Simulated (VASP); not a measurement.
OSZICAR of a VASP run on ZrO$_{2}$ (fluorite):

**OSZICAR**
```
       N       E                     dE             d eps       ncg     rms          rms(c)
DAV:   1     0.196822957112E+03    0.19682E+03   -0.11296E+04  4512   0.516E+02
DAV:   2    -0.289344238150E+02   -0.22576E+03   -0.21135E+03  5312   0.194E+02
DAV:   3    -0.373742950935E+02   -0.84399E+01   -0.83394E+01  5632   0.349E+01
DAV:   4    -0.374978916288E+02   -0.12360E+00   -0.12354E+00  5200   0.370E+00
DAV:   5    -0.374996679811E+02   -0.17764E-02   -0.17763E-02  5368   0.373E-01    0.271E+01
DAV:   6    -0.315926942222E+02    0.59070E+01   -0.90542E+00  5336   0.154E+01    0.110E+01
DAV:   7    -0.314397512685E+02    0.15294E+00   -0.46556E-01  5088   0.265E+00    0.724E+00
DAV:   8    -0.313745956486E+02    0.65156E-01   -0.16940E-01  5408   0.192E+00    0.196E+00
DAV:   9    -0.313673586795E+02    0.72370E-02   -0.16469E-02  5000   0.732E-01    0.960E-01
DAV:  10    -0.313669755250E+02    0.38315E-03   -0.20766E-03  5320   0.196E-01    0.149E-01
DAV:  11    -0.313669111032E+02    0.64422E-04   -0.80539E-05  5232   0.339E-02    0.313E-02
DAV:  12    -0.313669056204E+02    0.54828E-05   -0.92287E-06  5520   0.139E-02    0.328E-03
DAV:  13    -0.313669056810E+02   -0.60558E-07   -0.59828E-07  5456   0.288E-03
   1 F= -.31366906E+02 E0= -.31366906E+02  d E =-.317995E-60
 imaginary and real dielectric function
```

Task: Which electronic solver shows in the log?

Result: It is blocked Davidson (ALGO = Normal, or the opening steps of other solvers). The INCAR had ALGO = Normal.

Task: Can the final energy be trusted as converged?

Result: The run converged. It stopped with EDIFF = 1E-7, NELM = 100 (LDA (Ceperley-Alder, Perdew-Zunger), plane waves, VASP's LDA PAW potentials (set 64)).

The compound is ZrO2 in the fluorite structure, the high-temperature cubic form, which is unstable at 0 K; the monoclinic form is the stable one. It was relaxed first.
